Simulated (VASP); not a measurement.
# BeB2 (P4_2/mnm) in VASP: relaxation of cell and atoms with PBEsol

Aim: the relaxation of cell and atoms of BeB2 with PBEsol.

Program: VASP 6.6.1. These are calculated values, not measurements. Logs are shortened: lines on timing, memory, paths and dates and some standing lists are left out, and cuts for length are marked.

### Step 1. The cell of the first run

The structure is tetragonal, space group P4_2/mnm (No. 136). The conventional cell has a = 4.210 Å, b = 4.210 Å, c = 2.736 Å, α = 90.00°, β = 90.00°, γ = 90.00°. Within 2.4 Å of Be (site symmetry mmm) lie 6 B at 1.79 to 1.82 Å. B (site symmetry m2m) has 3 Be at 1.79 to 1.82 Å and 1 B at 2.32 Å within 2.4 Å.

### Step 2. Relaxation of cell and atoms, PBEsol

File INCAR:

```
ALGO = Normal
EDIFF = 1E-6
EDIFFG = -0.01
ENCUT = 600
GGA = PS
IBRION = 2
ISIF = 3
ISMEAR = -1
LASPH = True
LCHARG = False
LREAL = False
LWAVE = False
NELM = 80
NSW = 80
PREC = Accurate
SIGMA = 0.1
```

File KPOINTS:

```
k-points
0
Gamma
  10 10 16
```

File POSCAR:

```
BeB2
1.0
    4.2100000000      0.0000000000      0.0000000000
    0.0000000000      4.2100000000      0.0000000000
    0.0000000000      0.0000000000      2.7365000000
Be B
2 4
Direct
    0.0000000000      0.0000000000      0.0000000000
    0.5000000000      0.5000000000      0.5000000000
    0.3050000000      0.3050000000      0.0000000000
    0.1950000000      0.8050000000      0.5000000000
    0.6950000000      0.6950000000      0.0000000000
    0.8050000000      0.1950000000      0.5000000000
```

Potentials or basis: VASP PAW PBE potentials, release 64 (Be, B).

On the command line:

```bash
$ cat potpaw_PBE.64/Be/POTCAR potpaw_PBE.64/B/POTCAR > POTCAR
$ mpirun -np 1 vasp_std > vasp.out
```

OUTCAR:

```text
EDIFF = 1E-6
   EDIFFG = -0.01
   ENCUT = 600
   GGA = PS
   IBRION = 2
   ISIF = 3
   ISMEAR = -1
   LASPH = True
   LREAL = False
   NELM = 80
   NSW = 80
   PREC = Accurate

 ion  position               nearest neighbor table
   1  0.000  0.000  0.000-   4 1.79   6 1.79   4 1.79   6 1.79   5 1.82   3 1.82
   2  0.500  0.500  0.500-   3 1.79   5 1.79   3 1.79   5 1.79   4 1.82   6 1.82
   3  0.305  0.305  0.000-   2 1.79   2 1.79   1 1.82
   4  0.195  0.805  0.500-   1 1.79   1 1.79   2 1.82
   5  0.695  0.695  0.000-   2 1.79   2 1.79   1 1.82
   6  0.805  0.195  0.500-   1 1.79   1 1.79   2 1.82

  LATTYP: Found a simple tetragonal cell.
 ALAT       =     4.2100000000
 C/A-ratio  =     0.6500000000

  Lattice vectors:

 A1 = (   4.2100000000,   0.0000000000,   0.0000000000)
 A2 = (   0.0000000000,   4.2100000000,   0.0000000000)
 A3 = (   0.0000000000,   0.0000000000,   2.7365000000)

Analysis of symmetry for initial positions (statically):
=====================================================================
 Subroutine PRICEL returns:
 Original cell was already a primitive cell.

 Routine SETGRP: Setting up the symmetry group for a
 simple tetragonal supercell.

 Subroutine GETGRP returns: Found 16 space group operations
 (whereof  8 operations were pure point group operations)
 out of a pool of 16 trial point group operations.

The static configuration has the point symmetry D_2h.
 The point group associated with its full space group is D_4h.

Analysis of symmetry for dynamics (positions and initial velocities):
=====================================================================
 Subroutine PRICEL returns:
 Original cell was already a primitive cell.

 Routine SETGRP: Setting up the symmetry group for a
 simple tetragonal supercell.

 Subroutine GETGRP returns: Found 16 space group operations
 (whereof  8 operations were pure point group operations)
 out of a pool of 16 trial point group operations.

The dynamic configuration has the point symmetry D_2h.
 The point group associated with its full space group is D_4h.

 Subroutine INISYM returns: Found 16 space group operations
 (whereof  8 operations are pure point group operations),
 and found     1 'primitive' translations

----------------------------------------------------------------------------------------

                                     Primitive cell

  volume of cell :      48.5020

  direct lattice vectors                    reciprocal lattice vectors
     4.210000000  0.000000000  0.000000000     0.237529691  0.000000000  0.000000000
     0.000000000  4.210000000  0.000000000     0.000000000  0.237529691  0.000000000
     0.000000000  0.000000000  2.736500000     0.000000000  0.000000000  0.365430294

  length of vectors
     4.210000000  4.210000000  2.736500000     0.237529691  0.237529691  0.365430294

  position of ions in fractional coordinates (direct lattice)
     0.000000000  0.000000000  0.000000000
     0.500000000  0.500000000  0.500000000
     0.305000000  0.305000000  0.000000000
     0.195000000  0.805000000  0.500000000
     0.695000000  0.695000000  0.000000000
     0.805000000  0.195000000  0.500000000

  ion indices of the primitive-cell ions
   primitive index   ion index
                 1           1
                 2           2
                 3           3
                 4           4
                 5           5
                 6           6

----------------------------------------------------------------------------------------

 KPOINTS: k-points

Automatic generation of k-mesh.
 Grid dimensions read from file:
 generate k-points for:   10   10   16

 Generating k-lattice:

  Cartesian coordinates                     Fractional coordinates (reciprocal lattice)
     0.023752969  0.000000000  0.000000000     0.100000000  0.000000000  0.000000000
     0.000000000  0.023752969  0.000000000     0.000000000  0.100000000  0.000000000
     0.000000000  0.000000000  0.022839393     0.000000000  0.000000000  0.062500000

  Length of vectors
     0.023752969  0.023752969  0.022839393

  Shift w.r.t. Gamma in fractional coordinates (k-lattice)
     0.000000000  0.000000000  0.000000000

 Subroutine IBZKPT returns following result:
 ===========================================

 Found    189 irreducible k-points:

 Following reciprocal coordinates:
            Coordinates               Weight
  0.000000  0.000000  0.000000      1.000000
  0.100000  0.000000  0.000000      4.000000
  0.200000  0.000000  0.000000      4.000000
  0.300000  0.000000  0.000000      4.000000
  0.400000  0.000000  0.000000      4.000000
  0.500000  0.000000  0.000000      2.000000
[... 16 lines left out ...]
  0.100000  0.000000  0.062500      8.000000
  0.200000  0.000000  0.062500      8.000000
 [... further k-points ...]
   k-points           NKPTS =    189   k-points in BZ     NKDIM =    189   number of bands    NBANDS=     12
   number of dos      NEDOS =    301   number of ions     NIONS =      6
   total plane-waves  NPLWV =  31104
   dimension x,y,z NGX =    36 NGY =   36 NGZ =   24
   dimension x,y,z NGXF=    72 NGYF=   72 NGZF=   48
   ions per type =               2   4
   NGX,Y,Z   is equivalent  to a cutoff of  14.22, 14.22, 14.58 a.u.
   NGXF,Y,Z  is equivalent  to a cutoff of  28.43, 28.43, 29.16 a.u.
 SYSTEM =  unknown system
   PREC   = accura    normal or accurate (medium, high low for compatibility)
   ISTART =      0    job   : 0-new  1-cont  2-samecut
   ICHARG =      2    charge: 1-file 2-atom 10-const
   ISPIN  =      1    spin polarized calculation?
   LNONCOLLINEAR =      F non collinear calculations
   LSORBIT =      F    spin-orbit coupling
   LASPH  =      T    aspherical Exc in radial PAW
   ENCUT  =  600.0 eV  44.10 Ry    6.64 a.u.   8.41  8.41  5.47*2*pi/ulx,y,z
   NELM   =     80;   NELMIN=  2; NELMDL= -5     # of ELM steps
   EDIFF  = 0.1E-05   stopping-criterion for ELM
   LREAL  =      F    real-space projection
   EDIFFG = -.1E-01   stopping-criterion for IOM
   NSW    =     80    number of steps for IOM
   IBRION =      2    ionic relax: 0-MD 1-quasi-New 2-CG
   NFREE  =      1    steps in history (QN), initial steepest desc. (CG)
   ISIF   =      3    stress and relaxation
   ISYM   =      2    0-nonsym 1-usesym 2-fastsym
   POTIM  = 0.5000    time-step for ionic-motion
   TEBEG  =    0.0;   TEEND  =   0.0 temperature during run
   PSTRESS=    0.0 pullay stress
   NELECT =      16.0000    total number of electrons
   NUPDOWN=      -1.0000    fix difference up-down
   EMIN   =  10.00;   EMAX   =-10.00  energy-range for DOS
   EFERMI =   0.00;   METHOD = LEGACY
   ISMEAR =    -1;   SIGMA  =   0.10  broadening in eV -4-tet -1-fermi 0-gaus
   EFERMI_NEDOS =   21; number of points for ismear=-14 and -15
   IALGO  =     38    algorithm
   IMIX   =      4    mixing-type and parameters
     AMIX     =   0.40;   BMIX     =  1.00
     AMIX_MAG =   1.60;   BMIX_MAG =  1.00
  volume/ion in A,a.u.               =       8.08        54.55
  Fermi-wavevector in a.u.,A,eV,Ry     =   1.131171  2.137603 17.409306  1.279548
  Thomas-Fermi vector in A             =   2.267869
   LORBIT       =      0    0 simple, 1 ext, 2 COOP (PROOUT), +10 PAW based schemes
   GGA     = PS    functional components
   LHFCALC =     F    Hartree Fock is set to
   AEXX    =    0.0000 exact exchange contribution
   IVDW    =     0    specifies the selected vdW correction
   LEPSILON=     F    determine dielectric tensor
   LRPA    =     F    only Hartree local field effects (RPA)
 conjugate gradient relaxation of ions
 non-spin polarized calculation
  energy-cutoff  :      600.00
  volume of cell :       48.50
 maximum number of plane-waves:      1640
 NGX is ok and might be reduce to    36
   NGX = 17   NGY = 17   NGZ = 11

--------------------------------------- Ionic step        1  -------------------------------------------

 number of electron      16.0000000 magnetization

 Free energy of the ion-electron system (eV)
  ---------------------------------------------------
  ext. energy  EPLUGINS =         0.00000000
  ---------------------------------------------------
  free energy    TOTEN  =       -26.34508878 eV

  energy without entropy =      -26.30248451  energy(sigma->0) =      -26.32378665

------------------------ aborting loop because EDIFF is reached ----------------------------------------

  FORCE on cell =-STRESS in cart. coord.  units (eV):
  Direction    XX          YY          ZZ          XY          YZ          ZX
  --------------------------------------------------------------------------------------
  -------------------------------------------------------------------------------------
  Total        0.1623671      0.1623671      8.3601014      0.0000000      0.0000000      0.0000000
  in kB        5.3635085      5.3635085    276.1610867      0.0000000      0.0000000      0.0000000
  external PRESSURE =      95.6293679 kB  Pullay stress =       0.0000000 kB
[... 101 lines left out ...]
  FREE ENERGIE OF THE ION-ELECTRON SYSTEM (eV)
  ---------------------------------------------------
  free  energy   TOTEN  =       -26.6928433247 eV

  energy  without entropy=      -26.6567447462  energy(sigma->0) =      -26.67479404

[... ionic steps 4 to 26 ...]

--------------------------------------- Ionic step       27  -------------------------------------------

 number of electron      15.9999998 magnetization

------------------------ aborting loop because EDIFF is reached ----------------------------------------
[... 75 lines left out ...]
--------------------------------------- Ionic step       29  -------------------------------------------

 number of electron      15.9999998 magnetization

 Free energy of the ion-electron system (eV)
  ---------------------------------------------------
  ext. energy  EPLUGINS =         0.00000000
  ---------------------------------------------------
  free energy    TOTEN  =       -28.92104244 eV

  energy without entropy =      -28.86856863  energy(sigma->0) =      -28.89480554

 E-fermi :   4.8008     XC(G=0): -10.7508

 val. band max:        4.7976123688   @ k =   0.4000   0.0000   0.3125
 cond. band min:       4.8042859385   @ k =   0.2000   0.0000   0.1250
 fundamental gap:      0.0066735697
 Fermi energy:         4.8008207897

 k-point     1 :       0.0000    0.0000    0.0000
  band No.  band energies     occupation
      1      -7.8603      2.00000
      2      -2.4908      2.00000
      3      -1.0231      2.00000
      4       0.6465      2.00000
      5       0.6465      2.00000
      6       2.4796      2.00000
      7       3.4776      2.00000
      8       3.5404      1.99999
      9       5.4796      0.00225
     10       7.6111      0.00000
     11       7.6111      0.00000
     12       8.8982      0.00000
[... 331 lines left out ...]
 k-point    24 :       0.2000    0.0000    0.0625
  band No.  band energies     occupation
      1      -7.4973      2.00000
      2      -3.2699      2.00000
      3      -0.8783      2.00000
      4       0.2366      2.00000
      5       0.9081      2.00000
      6       2.7200      2.00000
      7       2.7352      2.00000
      8       4.4637      1.93357
      9       5.1437      0.06281
     10       6.6088      0.00000
     11       7.1058      0.00000
     12       8.6010      0.00000

 [... further k-points ...]

------------------------ aborting loop because EDIFF is reached ----------------------------------------

  FORCE on cell =-STRESS in cart. coord.  units (eV):
  Direction    XX          YY          ZZ          XY          YZ          ZX
  --------------------------------------------------------------------------------------
  -------------------------------------------------------------------------------------
  Total        0.0090471      0.0090471      0.0033228     -0.0000000      0.0000000      0.0000000
  in kB        0.2692682      0.2692682      0.0988970     -0.0000000      0.0000000      0.0000000
  external PRESSURE =       0.2124778 kB  Pullay stress =       0.0000000 kB
[... 21 lines left out ...]
  FREE ENERGIE OF THE ION-ELECTRON SYSTEM (eV)
  ---------------------------------------------------
  free  energy   TOTEN  =       -28.9210424440 eV

  energy  without entropy=      -28.8685686340  energy(sigma->0) =      -28.89480554

 reached required accuracy - stopping structural energy minimisation
```

It took 13 min on 1 thread of Intel Xeon Platinum 8488C (Sapphire Rapids), shared host; peak memory 0.28 GiB.

Results:

```
Free energy                           : -28.9210 eV
Relaxed volume                        : 8.97 Å³/atom
Relaxed cell                          : a = 3.688 Å, b = 3.688 Å, c = 3.958 Å, α = 90.00°, β = 90.00°, γ = 90.00°
Space group after relaxing (to 0.1 Å) : P4_2/mnm (No. 136)
Pressure after relaxing               : 0.0 GPa
Band gap on the k mesh                : zero (bands 8 and 9 overlap by 1.48 eV)
```

Final structure:
```cif
data_structure
_symmetry_space_group_name_H-M 'P 1'
_symmetry_Int_Tables_number 1
_cell_length_a 3.6877
_cell_length_b 3.6877
_cell_length_c 3.9585
_cell_angle_alpha 90.000
_cell_angle_beta 90.000
_cell_angle_gamma 90.000
_cell_volume 53.83
loop_
_atom_site_label
_atom_site_type_symbol
_atom_site_fract_x
_atom_site_fract_y
_atom_site_fract_z
_atom_site_occupancy
Be1 Be 0.00000 0.00000 0.00000 1
Be2 Be 0.50000 0.50000 0.50000 1
B1 B 0.34647 0.34647 0.00000 1
B2 B 0.15353 0.84647 0.50000 1
B3 B 0.65353 0.65353 0.00000 1
B4 B 0.84647 0.15353 0.50000 1
```

Caveat: a cell axis changed by over 15 % at a fixed basis, so the end point is rough; the PAW data sets were made with another functional, which shifts forces and pressure a little.
